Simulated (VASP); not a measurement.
# Nb3Sn with PBEsol: from relaxation to properties

Wanted: the relaxed cell of Nb3Sn and its properties. The steps: full relaxation (PBEsol), second relaxation, single point with fields (PBEsol), bands along the symmetry lines (PBEsol), density of states (PBEsol), zone-centre phonons (PBEsol), optical spectrum (PBEsol), volume scan with PBEsol, fit for PBEsol and band structure (PBEsol), changed input. The start is a cell from a database of measured crystal structures.

Method: PBEsol; plane waves and PAW (Nb_sv, Sn_d), in VASP 6.6.1.

## (1) Set-up

Before any relaxation, the start is as follows. The structure is cubic, space group Pm-3n (No. 223). The conventional cell has a = 5.282 Å, b = 5.282 Å, c = 5.282 Å, α = 90.00°, β = 90.00°, γ = 90.00°. Nearest to Nb lie 2 Nb at 2.64 Å and 4 Sn at 2.95 Å. Sn has 12 Nb at 2.95 Å nearest. Farther neighbours are not listed.

## (2) Full relaxation (PBEsol)

The start need not lie at this functional's minimum. ISIF = 3 frees volume, shape and positions, and EDIFFG sets the threshold on forces and stress at which the search stops. PBEsol restores the gradient expansion of exchange and is tuned for the cells of solids.

The input, INCAR:

```
SYSTEM = Nb3Sn
PREC = Accurate
ENCUT = 400
EDIFF = 1E-06
NELM = 100
ISMEAR = 1
SIGMA = 0.2
LREAL = .FALSE.
ALGO = Normal
GGA = PS
NBANDS = 65
LASPH = .TRUE.
LORBIT = 11
LWAVE = .FALSE.
LCHARG = .FALSE.
KPAR = 4
IBRION = 2
NSW = 60
ISIF = 3
EDIFFG = -0.01
```

The input, POSCAR:

```
Nb3Sn
1.0
    5.2821000000      0.0000000000      0.0000000000
    0.0000000000      5.2821000000      0.0000000000
    0.0000000000      0.0000000000      5.2821000000
Nb Sn
6 2
Direct
    0.2500000000      0.0000000000      0.5000000000
    0.5000000000      0.7500000000      0.0000000000
    0.7500000000      0.0000000000      0.5000000000
    0.5000000000      0.2500000000      0.0000000000
    0.0000000000      0.5000000000      0.7500000000
    0.0000000000      0.5000000000      0.2500000000
    0.0000000000      0.0000000000      0.0000000000
    0.5000000000      0.5000000000      0.5000000000
```

The input, KPOINTS:

```
Automatic mesh
0
Gamma
4 4 4
0 0 0
```

The projector-augmented-wave data sets are Nb_sv and Sn_d (PBE family, release 64).

The run is started by

```
mpirun -np 4 vasp_std
```

Output:

```text
[banner, memory and clock lines left out]
running    4 mpi-ranks, on    1 nodes
 distrk:  each k-point on    1 cores,    4 groups
 distr:  one band on    1 cores,    1 groups

 POSCAR found type information on POSCAR NbSn
 POSCAR found :  2 types and       8 ions
|                                                                             |
|               ----> ADVICE to this user running VASP <----                  |
|                                                                             |
|     You enforced a specific xc type in the INCAR file but a different       |
|     [... a line on the potential file left out ...]
|     I HOPE YOU KNOW WHAT YOU ARE DOING!                                     |
|                                                                             |

 LDA part: xc-table for (Slater+PW92), standard interpolation
 POSCAR, INCAR and KPOINTS ok, starting setup
 FFT: planning ... GRIDC
 FFT: planning ... GRID_SOFT
 FFT: planning ... GRID
 WAVECAR not read
 entering main loop
       N       E                     dE             d eps       ncg     rms          rms(c)
DAV:   1     0.152490753134E+04    0.15249E+04   -0.44992E+04  1380   0.184E+03
DAV:   2     0.159682437319E+03   -0.13652E+04   -0.13333E+04  1308   0.682E+02
DAV:   3    -0.526297546019E+02   -0.21231E+03   -0.20416E+03  1743   0.227E+02
DAV:   4    -0.773955033227E+02   -0.24766E+02   -0.24007E+02  1928   0.705E+01
DAV:   5    -0.794302723020E+02   -0.20348E+01   -0.20218E+01  2392   0.179E+01    0.189E+01
DAV:   6    -0.762763328607E+02    0.31539E+01   -0.90429E+00  1768   0.144E+01    0.612E+00
DAV:   7    -0.759608390782E+02    0.31549E+00   -0.20660E+00  2048   0.654E+00    0.263E+00
DAV:   8    -0.759493815477E+02    0.11458E-01   -0.18982E-01  2047   0.218E+00    0.838E-01
DAV:   9    -0.759496671688E+02   -0.28562E-03   -0.27615E-02  1944   0.903E-01    0.319E-01
DAV:  10    -0.759499797525E+02   -0.31258E-03   -0.45407E-03  1968   0.340E-01    0.429E-02
DAV:  11    -0.759499662967E+02    0.13456E-04   -0.42421E-04  1896   0.113E-01    0.286E-02
DAV:  12    -0.759499576506E+02    0.86461E-05   -0.42422E-05  2200   0.321E-02    0.383E-03
DAV:  13    -0.759499570030E+02    0.64762E-06   -0.23067E-06  1240   0.828E-03
   1 F= -.75949957E+02 E0= -.75938016E+02  d E =-.759500E+02
 curvature:   0.00 expect dE= 0.000E+00 dE for cont linesearch  0.000E+00
 trial: gam= 0.00000 g(F)=  0.662E-48 g(S)=  0.155E+00 ort = 0.000E+00 (trialstep = 0.100E+01)
 search vector abs. value=  0.155E+00
 bond charge predicted
       N       E                     dE             d eps       ncg     rms          rms(c)
DAV:   1    -0.784134438872E+02   -0.24635E+01   -0.87249E+01  1318   0.715E+01    0.110E+01
DAV:   2    -0.764997006575E+02    0.19137E+01   -0.87046E+00  1537   0.223E+01    0.571E+00
DAV:   3    -0.758552457076E+02    0.64445E+00   -0.46863E+00  1932   0.122E+01    0.344E+00
DAV:   4    -0.758439291832E+02    0.11317E-01   -0.53832E-01  1774   0.339E+00    0.138E+00
DAV:   5    -0.758658305040E+02   -0.21901E-01   -0.64677E-02  2208   0.107E+00    0.111E+00
DAV:   6    -0.758743005340E+02   -0.84700E-02   -0.14925E-02  1942   0.486E-01    0.505E-01
DAV:   7    -0.758774631155E+02   -0.31626E-02   -0.12339E-02  2112   0.376E-01    0.866E-02
DAV:   8    -0.758774973902E+02   -0.34275E-04   -0.12949E-03  1996   0.171E-01    0.799E-02
DAV:   9    -0.758775237389E+02   -0.26349E-04   -0.94050E-05  1944   0.522E-02    0.168E-02
DAV:  10    -0.758775233678E+02    0.37117E-06   -0.18589E-05  1744   0.200E-02    0.615E-03
DAV:  11    -0.758775236481E+02   -0.28039E-06   -0.98006E-07   944   0.669E-03
   2 F= -.75877524E+02 E0= -.75866696E+02  d E =0.724334E-01
 trial-energy change:    0.072433  1 .order    0.075887   -0.154811    0.306586
 step:   0.3457(harm=  0.3355)  dis= 0.00000  next Energy=   -75.976858 (dE=-0.269E-01)
 bond charge predicted
       N       E                     dE             d eps       ncg     rms          rms(c)
DAV:   1    -0.769999040192E+02   -0.11224E+01   -0.37632E+01  1350   0.490E+01    0.659E+00
DAV:   2    -0.762706825888E+02    0.72922E+00   -0.39321E+00  1621   0.144E+01    0.392E+00
DAV:   3    -0.759734036525E+02    0.29728E+00   -0.22006E+00  1904   0.820E+00    0.208E+00
DAV:   4    -0.759638055421E+02    0.95981E-02   -0.24615E-01  1753   0.220E+00    0.801E-01
DAV:   5    -0.759733377462E+02   -0.95322E-02   -0.22100E-02  2119   0.692E-01    0.683E-01
DAV:   6    -0.759760985109E+02   -0.27608E-02   -0.70805E-03  1894   0.324E-01    0.357E-01
DAV:   7    -0.759771320508E+02   -0.10335E-02   -0.57168E-03  2061   0.295E-01    0.693E-02
DAV:   8    -0.759772287236E+02   -0.96673E-04   -0.72429E-04  1880   0.129E-01    0.500E-02
DAV:   9    -0.759772243629E+02    0.43606E-05   -0.49556E-05  2016   0.341E-02    0.956E-03
DAV:  10    -0.759772220538E+02    0.23091E-05   -0.80968E-06  1496   0.130E-02    0.426E-03
DAV:  11    -0.759772222471E+02   -0.19328E-06   -0.55363E-07   920   0.559E-03
   3 F= -.75977222E+02 E0= -.75965654E+02  d E =-.272652E-01
 curvature:  -0.17 expect dE=-0.428E-05 dE for cont linesearch -0.428E-05
 trial: gam=-0.01267 g(F)=  0.311E-48 g(S)=  0.255E-04 ort = 0.199E-02 (trialstep = 0.869E+00)
 search vector abs. value=  0.430E-08
 reached required accuracy - stopping structural energy minimisation
```

Run time: 76 s. Hardware: 4 MPI ranks of AMD EPYC 7R32 (Zen 2), shared host; peak memory 0.85 GiB.

The logs omit lines about the potential files and the build; timing stands in the text.

From OUTCAR (step 2):

```text
ion  position               nearest neighbor table
   1  0.250  0.000  0.500-   3 2.64   3 2.64   8 2.95   7 2.95   8 2.95   7 2.95
   2  0.500  0.750  0.000-   4 2.64   4 2.64   8 2.95   8 2.95   7 2.95   7 2.95
   3  0.750  0.000  0.500-   1 2.64   1 2.64   8 2.95   7 2.95   8 2.95   7 2.95
   4  0.500  0.250  0.000-   2 2.64   2 2.64   8 2.95   8 2.95   7 2.95   7 2.95
   5  0.000  0.500  0.750-   6 2.64   6 2.64   8 2.95   7 2.95   7 2.95   8 2.95
   6  0.000  0.500  0.250-   5 2.64   5 2.64   8 2.95   7 2.95   7 2.95   8 2.95
   7  0.000  0.000  0.000-   1 2.95   2 2.95   3 2.95   4 2.95   5 2.95   6 2.95   1 2.95   3 2.95
                             5 2.95   6 2.95   2 2.95   4 2.95
   8  0.500  0.500  0.500-   1 2.95   2 2.95   3 2.95   4 2.95   5 2.95   6 2.95   2 2.95   4 2.95
                             1 2.95   3 2.95   5 2.95   6 2.95

  LATTYP: Found a simple cubic cell.
 ALAT       =     5.2821000000

 Subroutine GETGRP returns: Found 48 space group operations
 (whereof 24 operations were pure point group operations)

The static configuration has the point symmetry T_h .
 The point group associated with its full space group is O_h .

 Found     10 irreducible k-points:

   k-points           NKPTS =     10   k-points in BZ     NKDIM =     10   number of bands    NBANDS=     65

   dimension x,y,z NGX =    36 NGY =   36 NGZ =   36
   dimension x,y,z NGXF=    72 NGYF=   72 NGZF=   72

   ENCUT  =  400.0 eV  29.40 Ry    5.42 a.u.   8.61  8.61  8.61*2*pi/ulx,y,z

   NELECT =     106.0000    total number of electrons

 k-points in reciprocal lattice and weights: Automatic mesh
   0.00000000  0.00000000  0.00000000       0.016
   0.25000000  0.00000000  0.00000000       0.094
   0.50000000  0.00000000  0.00000000       0.047
   0.25000000  0.25000000  0.00000000       0.188
   0.50000000  0.25000000  0.00000000       0.188
   0.50000000  0.50000000  0.00000000       0.047
   0.25000000  0.25000000  0.25000000       0.125
   0.50000000  0.25000000  0.25000000       0.188
   0.50000000  0.50000000  0.25000000       0.094
   0.50000000  0.50000000  0.50000000       0.016

 average (electrostatic) potential at core
       1 -76.3200       2 -76.3200       3 -76.3200       4 -76.3200       5 -76.3200
       6 -76.3200       7 -94.4636       8 -94.4636

 E-fermi :  11.5920

 k-point     1 :       0.0000    0.0000    0.0000
  band No.  band energies     occupation
    ...
     50      11.0159      2.00036
     51      11.0159      2.00036
     52      11.0159      2.00036
     53      11.5024      1.68047
     54      11.5024      1.68047
     55      14.0049     -0.00000
     56      14.0049     -0.00000
     57      14.0049     -0.00000
     58      14.1333     -0.00000
     59      15.1541     -0.00000
    ...

 k-point     2 :       0.2500    0.0000    0.0000
  band No.  band energies     occupation
    ...
     50      10.9626      2.00008
     51      11.0452      2.00077
     52      11.0452      2.00077
     53      11.5770      1.12605
     54      11.5832      1.07403
     55      13.3105     -0.00000
     56      13.8208     -0.00000
     57      13.8208     -0.00000
     58      14.5880     -0.00000
     59      14.6163     -0.00000
    ...

 k-point     3 :       0.5000    0.0000    0.0000
  band No.  band energies     occupation
    ...
     50      10.5196      2.00000
     51      10.7055      2.00000
     52      10.7055      2.00000
     53      11.2013      2.01853
     54      11.2013      2.01853
     55      13.1277     -0.00000
     56      13.1277     -0.00000
     57      13.7985     -0.00000
     58      13.7985     -0.00000
     59      14.3517     -0.00000
    ...

  Total       -0.0375390     -0.0375390     -0.0375390     -0.0000000     -0.0000000      0.0000000
  in kB       -0.4156646     -0.4156646     -0.4156646     -0.0000000     -0.0000000      0.0000000
  external PRESSURE =      -0.4156646 kB  Pullay stress =       0.0000000 kB

  energy-cutoff  :      400.00
  volume of cell :      144.69
      direct lattice vectors                 reciprocal lattice vectors
     5.249889257 -0.000000000  0.000000000     0.190480208 -0.000000000  0.000000000
     0.000000000  5.249889257 -0.000000000     0.000000000  0.190480208 -0.000000000
    -0.000000000  0.000000000  5.249889257     0.000000000  0.000000000  0.190480208

 POSITION                                       TOTAL-FORCE (eV/Angst)
 -----------------------------------------------------------------------------------
      1.31247     -0.00000      2.62494        -0.000000     -0.000000      0.000000
      2.62494      3.93742     -0.00000         0.000000     -0.000000      0.000000
      3.93742     -0.00000      2.62494         0.000000     -0.000000     -0.000000
      2.62494      1.31247     -0.00000        -0.000000      0.000000     -0.000000
     -0.00000      2.62494      3.93742         0.000000      0.000000     -0.000000
      0.00000      2.62494      1.31247         0.000000      0.000000     -0.000000
     -0.00000      0.00000      0.00000        -0.000000      0.000000     -0.000000
      2.62494      2.62494      2.62494        -0.000000      0.000000     -0.000000
 -----------------------------------------------------------------------------------
    total drift:                                0.000000      0.000000     -0.000000

  FREE ENERGIE OF THE ION-ELECTRON SYSTEM (eV)
  ---------------------------------------------------
  free  energy   TOTEN  =       -75.9772222471 eV

  energy  without entropy=      -75.9425178778  energy(sigma->0) =      -75.96565412

 reached required accuracy - stopping structural energy minimisation

 total charge
# of ion       s       p       d       tot
------------------------------------------
    1        2.187   6.001   2.546  10.734
    2        2.187   6.001   2.546  10.734
    3        2.187   6.001   2.546  10.734
    4        2.187   6.001   2.546  10.734
    5        2.187   6.001   2.546  10.734
    6        2.187   6.001   2.546  10.734
    7        1.089   1.478  10.067  12.633
    8        1.089   1.478  10.067  12.633
--------------------------------------------------
tot         15.298  38.961  35.409  89.668

[... 3 further parts left out ...]
```

The k-mesh is coarse for a metal. The PAW data sets were made with PBE, which is usual practice but a small mismatch for other functionals. The run keeps the 48 symmetry operations of its start, so it cannot find a distortion of lower symmetry.

The steps of the relaxation:

```
step  energy less that of the first step (eV)  largest force (eV/Å)  pressure (GPa)  volume (Å³)
   1                                   0.0000                0.0000           -3.18       147.37
   2                                   0.0724                0.0000            6.64       139.71
   3                                  -0.0273                0.0000           -0.04       144.69
```

```
conventional cell, symmetrised  before  after  change
                         a (Å)   5.282  5.250  -0.6 %
                         b (Å)   5.282  5.250  -0.6 %
                         c (Å)   5.282  5.250  -0.6 %
              volume (Å³/atom)   18.42  18.09  -1.8 %
```

Final coordinates:

```
Nb Sn
1.0
     5.24989    0.00000    0.00000
     0.00000    5.24989    0.00000
     0.00000    0.00000    5.24989
Nb Sn
6 2
Direct
  0.25000 0.00000 0.50000
  0.50000 0.75000 0.00000
  0.75000 0.00000 0.50000
  0.50000 0.25000 0.00000
  0.00000 0.50000 0.75000
  0.00000 0.50000 0.25000
  0.00000 0.00000 0.00000
  0.50000 0.50000 0.50000
```

Numbers from this step:

- electrons: 106
- bands: 65
- irreducible k-points: 10
- symmetry operations: 48
- free energy (TOTEN): -75.9772 eV
- energy at zero smearing: -75.9657 eV
- Fermi energy: 11.59 eV
- pressure: -0.04157 GPa
- metallic: yes
- SCF cycles over all ionic steps: 35

It ends with forces that vanish by symmetry and a pressure of -0.04 GPa. The volume lies -1.8 % from that of the database's start, which holds the thermal and zero-point expansion of its experiment.

[end of part 1 of 7]

[Lines on the potential files, build, host, timing and source positions are cut from VASP's logs without a mark.]

[Logs are printed without paths, hosts, clocks, repeated set-up lines and the standing remarks that a program may print on its own settings, such as how far it seeks lower states.]

[Hosts, paths, dates, database ids (printed as entryN), source tags and the programs' standing remarks are cut or masked in the printed files.]

[A measured line is paired with the nearest computed mode of its activity, which favours agreement.]

[In band tables of VASP the shares of atoms and orbitals are scaled to a sum of 1 inside the atoms' spheres.]
